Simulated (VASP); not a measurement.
All values below come from PBE GGA, VASP's PBE PAW potentials (set 64) (plane waves; VASP).

A VASP calculation is set up with these files.

File POSCAR:
```
TlBr
1
    4.1266424226     0.0000000000     0.0000000000
    0.0000000000     4.1266424226     0.0000000000
    0.0000000000     0.0000000000     4.1266424226
Tl Br
1 1
Direct
  0.0000000000   0.0000000000   0.0000000000
  0.5000000000   0.5000000000   0.5000000000
```

File KPOINTS:
```
Regular mesh
0
Gamma
  6 6 6
```

INCAR:
```
# general
SYSTEM =TlBr
PREC   =Accurate
ENCUT  =480
LREAL  =.FALSE.
LASPH  =.TRUE.

# electronic loop
EDIFF  =1E-7
NELM   =100
ALGO   =Normal
LMAXMIX=4

# smearing
ISMEAR =0
SIGMA  =0.05

# functional
GGA    =PE

# ions
ISIF   =2

# output
LWAVE  =.FALSE.
LCHARG =.FALSE.
```

POTCAR, in this order: Tl_d Br (PBE.64 set). Program: vasp_std.

The resulting files:

### OUTCAR
```
 ion  position               nearest neighbor table
   1  0.000  0.000  0.000-
   2  0.500  0.500  0.500-
  LATTYP: Found a simple cubic cell.
 ALAT       =     4.1266424226
 Subroutine PRICEL returns:
 Original cell was already a primitive cell.
 Subroutine GETGRP returns: Found 48 space group operations
The static configuration has the point symmetry O_h .
The dynamic configuration has the point symmetry O_h .
 Subroutine INISYM returns: Found 48 space group operations
 Subroutine IBZKPT returns following result:
 Found     20 irreducible k-points:

 Following reciprocal coordinates:
            Coordinates               Weight
  0.000000  0.000000  0.000000      1.000000
  0.166667  0.000000  0.000000      6.000000
  0.333333  0.000000  0.000000      6.000000
  0.500000  0.000000  0.000000      3.000000
  0.166667  0.166667  0.000000     12.000000
  0.333333  0.166667  0.000000     24.000000
  0.500000  0.166667  0.000000     12.000000
  0.333333  0.333333  0.000000     12.000000
  0.500000  0.333333  0.000000     12.000000
  0.500000  0.500000  0.000000      3.000000
  0.166667  0.166667  0.166667      8.000000
  0.333333  0.166667  0.166667     24.000000
  0.500000  0.166667  0.166667     12.000000
  0.333333  0.333333  0.166667     24.000000
  0.500000  0.333333  0.166667     24.000000
  0.500000  0.500000  0.166667      6.000000
  0.333333  0.333333  0.333333      8.000000
  0.500000  0.333333  0.333333     12.000000
  0.500000  0.500000  0.333333      6.000000
  0.500000  0.500000  0.500000      1.000000
   k-points           NKPTS =     20   k-points in BZ     NKDIM =     20   number of bands    NBANDS=     14
   number of dos      NEDOS =    301   number of ions     NIONS =      2
   total plane-waves  NPLWV =  27000
   dimension x,y,z NGX =    30 NGY =   30 NGZ =   30
   dimension x,y,z NGXF=    60 NGYF=   60 NGZF=   60
   ions per type =               1   1
   PREC   = accura    normal or accurate (medium, high low for compatibility)
   ISTART =      0    job   : 0-new  1-cont  2-samecut
   ICHARG =      2    charge: 1-file 2-atom 10-const
   ISPIN  =      1    spin polarized calculation?
   LNONCOLLINEAR =      F non collinear calculations
   LSORBIT =      F    spin-orbit coupling
   INIWAV =      1    electr: 0-lowe 1-rand  2-diag
   ENCUT  =  480.0 eV  35.28 Ry    5.94 a.u.   7.37  7.37  7.37*2*pi/ulx,y,z
   NELM   =    100;   NELMIN=  2; NELMDL= -5     # of ELM steps
   EDIFF  = 0.1E-06   stopping-criterion for ELM
   LREAL  =      F    real-space projection
   NLSPLINE    = F    spline interpolate recip. space projectors
   LMAXMIX     =    4 max onsite mixed and CHGCAR
   VOSKOWN=      0    Vosko Wilk Nusair interpolation
   EDIFFG = 0.1E-05   stopping-criterion for IOM
   NSW    =      0    number of steps for IOM
   NBLOCK =      1;   KBLOCK =      1    inner block; outer block
   IBRION =     -1    ionic relax: 0-MD 1-quasi-New 2-CG
   NFREE  =      0    steps in history (QN), initial steepest desc. (CG)
   ISIF   =      2    stress and relaxation
   ISYM   =      2    0-nonsym 1-usesym 2-fastsym
   TEIN   =    0.0    initial temperature
   TEBEG  =    0.0;   TEEND  =   0.0 temperature during run
   SMASS  =  -3.00    Nose mass-parameter (am)
   PSTRESS=    0.0 pullay stress
   NELECT =      20.0000    total number of electrons
   EFERMI =   0.00;   METHOD = LEGACY
   ISMEAR =     0;   SIGMA  =   0.05  broadening in eV -4-tet -1-fermi 0-gaus
   IALGO  =     38    algorithm
   LDIAG  =      T    sub-space diagonalisation (order eigenvalues)
   IMIX   =      4    mixing-type and parameters
     AMIX     =   0.40;   BMIX     =  1.00
     AMIX_MAG =   1.60;   BMIX_MAG =  1.00
...
```

### OSZICAR
```
       N       E                     dE             d eps       ncg     rms          rms(c)
DAV:   1     0.947008263345E+02    0.94701E+02   -0.93086E+03   568   0.115E+03
DAV:   2    -0.179976282435E+01   -0.96501E+02   -0.93479E+02   698   0.233E+02
DAV:   3    -0.585518333707E+01   -0.40554E+01   -0.40479E+01   596   0.437E+01
DAV:   4    -0.588065930898E+01   -0.25476E-01   -0.25474E-01   662   0.420E+00
DAV:   5    -0.588089803150E+01   -0.23872E-03   -0.23872E-03   644   0.399E-01    0.239E+00
DAV:   6    -0.556913371352E+01    0.31176E+00   -0.55064E-01   634   0.383E+00    0.138E+00
DAV:   7    -0.553358557458E+01    0.35548E-01   -0.17641E-01   572   0.194E+00    0.798E-01
DAV:   8    -0.553429770721E+01   -0.71213E-03   -0.22539E-02   608   0.105E+00    0.141E-01
DAV:   9    -0.553405226109E+01    0.24545E-03   -0.23189E-03   670   0.252E-01    0.918E-02
DAV:  10    -0.553425502098E+01   -0.20276E-03   -0.45973E-04   566   0.118E-01    0.274E-02
DAV:  11    -0.553424899976E+01    0.60212E-05   -0.42321E-05   656   0.448E-02    0.651E-03
DAV:  12    -0.553425021868E+01   -0.12189E-05   -0.34017E-06   596   0.125E-02    0.257E-03
DAV:  13    -0.553425038720E+01   -0.16852E-06   -0.22618E-07   624   0.315E-03    0.932E-04
DAV:  14    -0.553425045323E+01   -0.66031E-07   -0.28181E-08   316   0.105E-03
   1 F= -.55342505E+01 E0= -.55342505E+01  d E =-.471731E-17
```

OUTCAR:
```
------------------------ aborting loop because EDIFF is reached ----------------------------------------
  FORCE on cell =-STRESS in cart. coord.  units (eV):
  Direction    XX          YY          ZZ          XY          YZ          ZX
  --------------------------------------------------------------------------------------
  Total       -0.4138356     -0.4138356     -0.4138356     -0.0000000      0.0000000     -0.0000000
  in kB       -9.4351295     -9.4351295     -9.4351295     -0.0000000      0.0000000     -0.0000000
  external PRESSURE =      -9.4351295 kB  Pullay stress =       0.0000000 kB
  volume of cell :       70.27
      direct lattice vectors                 reciprocal lattice vectors
     4.126642423  0.000000000  0.000000000     0.242327756  0.000000000  0.000000000
     0.000000000  4.126642423  0.000000000     0.000000000  0.242327756  0.000000000
     0.000000000  0.000000000  4.126642423     0.000000000  0.000000000  0.242327756
  FREE ENERGIE OF THE ION-ELECTRON SYSTEM (eV)
  ---------------------------------------------------
  free  energy   TOTEN  =        -5.5342504532 eV

  energy  without entropy=       -5.5342504532  energy(sigma->0) =       -5.53425045
```
(Selected blocks of OUTCAR.)

The compound is TlBr in the CsCl type structure. This cell was strained or had an atom moved on purpose.
